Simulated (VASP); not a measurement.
VASP runs on PtRh₃ (space group P1) share one base input (LDA (Ceperley-Alder, Perdew-Zunger), plane waves, VASP's LDA PAW potentials (set 64)) and change the settings named in each case.

**KPOINTS**
```
Automatic mesh
0
Gamma
5 5 6
0 0 0
```

### INCAR
```
SYSTEM  =  PtRh3
PREC  =  Accurate; ENCUT  =  300; LREAL  =  .FALSE.
LASPH  =  .TRUE.
EDIFF  =  1E-6; NELM  =  100; ALGO  =  Normal
LMAXMIX  =  6
ISMEAR  =  0; SIGMA  =  0.1
ISIF  =  2
LWAVE  =  .FALSE.; LCHARG  =  .FALSE.
```

File POSCAR:
```
PtRh3
1.0
 -1.9191600000   1.9191600000   3.8446450000
  1.9191600000  -1.9191600000   3.8446450000
  1.9191600000   1.9191600000  -3.8446450000
Rh Pt
3 1
Cart
  0.1060028834   1.8941955667   1.8322270891
  1.8927178135  -0.0179671759   2.0297418813
 -0.0336294407  -0.0479578892   3.8911152241
 -0.0459312563   0.0908894984  -0.0637941945
```

POTCAR, in this order: Rh_pv Pt (LDA.64 set). Program: vasp_std.

```csv
change,E (eV/atom),P (GPa),largest force (eV/Å),−TS (eV)
base run,-8.3065,-6.54,2.180,-0.0326
"GGA = PS, POTCAR Rh_pv Pt (PBE.64 set)",-7.7752,-1.60,2.253,-0.0326
"GGA_COMPAT = .FALSE., LNONCOLLINEAR = .TRUE., LSORBIT = .TRUE., MAGMOM = 0.0 0.0 0.0 0.0 0.0 0.0 0.0 0.0 0.0 0.0 0.0 0.0, program vasp_ncl",-8.5294,-6.22,2.153,-0.0312
KPOINTS 4×4×5 Γ-centred mesh,___,___,___,___
```

### Question
Some entries are withheld; supply them.

### Answer

- KPOINTS 4×4×5 Γ-centred mesh, E (eV/atom): -8.3129
- KPOINTS 4×4×5 Γ-centred mesh, P (GPa): -6.60
- KPOINTS 4×4×5 Γ-centred mesh, largest force (eV/Å): 2.176
- KPOINTS 4×4×5 Γ-centred mesh, −TS (eV): -0.0218

Energies of different potentials or functionals have different zeros.

The structure is a computed database's tetragonal PtRh3 entry with the atoms displaced from their ideal sites, hence the P1 symmetry and the large forces; how the undistorted phase stands against other phases isn't given here. The cell was not relaxed at this level. The electron count is odd and the run is not spin-polarised, which forces a metal.
